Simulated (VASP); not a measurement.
These are LDA (Ceperley-Alder, Perdew-Zunger), VASP's LDA PAW potentials (set 64) (plane waves; VASP) values and carry that method's errors.

Input for VASP

### INCAR
```
# general
SYSTEM   =  Mg2Ge
PREC     =  Accurate
ENCUT    =  400   # plane-wave cut-off (eV)
LREAL    =  .FALSE.   # projection in real space or not
LASPH    =  .TRUE.   # aspherical one-centre terms
NBANDS   =  39

# electronic loop
EDIFF    =  1E-7   # SCF stop (eV)
NELM     =  100   # most electronic steps
ALGO     =  Normal   # blocked Davidson
LMAXMIX  =  4   # l cut-off of mixed one-centre charges

# smearing
ISMEAR   =  0   # Gaussian
SIGMA    =  0.01   # width (eV)

# output
LWAVE    =  .FALSE.
LCHARG   =  .FALSE.
NEDOS    =  1001

# other
LOPTICS  =  .TRUE.
CSHIFT   =  0.1
```

### POSCAR
```
Mg2Ge
1
    0.0000000000     3.1327209259     3.1327209259
    3.1327209259     0.0000000000     3.1327209259
    3.1327209259     3.1327209259     0.0000000000
Mg Ge
2 1
Direct
  0.7500000000   0.7500000000   0.7500000000
  0.2500000000   0.2500000000   0.2500000000
  0.0000000000   0.0000000000   0.0000000000
```

KPOINTS:
```
Regular mesh
0
G
  14 14 14
0 0 0
```

POTCAR, in this order: Mg Ge_d (LDA.64 set). Program: vasp_std.

**Question.** Predict the energy per atom (σ→0), band gap (on the k-mesh).

**Answer.** 
The energy per atom (σ→0) is -3.298 eV/atom and the band gap (on the k-mesh) comes out as 0.09 eV.

File OSZICAR:
```
...
DAV:   7    -0.989802427587E+01    0.10195E+00   -0.90212E-02  9330   0.122E+00    0.506E-01
DAV:   8    -0.989533571431E+01    0.26886E-02   -0.99477E-03 11918   0.625E-01    0.155E-01
DAV:   9    -0.989506124492E+01    0.27447E-03   -0.34433E-04 10831   0.120E-01    0.416E-02
DAV:  10    -0.989504275810E+01    0.18487E-04   -0.24793E-05 11746   0.450E-02    0.146E-02
DAV:  11    -0.989504368351E+01   -0.92541E-06   -0.16248E-06  9181   0.482E-03    0.242E-03
DAV:  12    -0.989504360523E+01    0.78283E-07   -0.76106E-08  8610   0.129E-03
   1 F= -.98950436E+01 E0= -.98950436E+01  d E =-.814020E-13
 imaginary and real dielectric function
```

The structure comes from a computed database's Mg2Ge entry (Fm-3m); how it stands against other phases isn't given here. It was relaxed first.
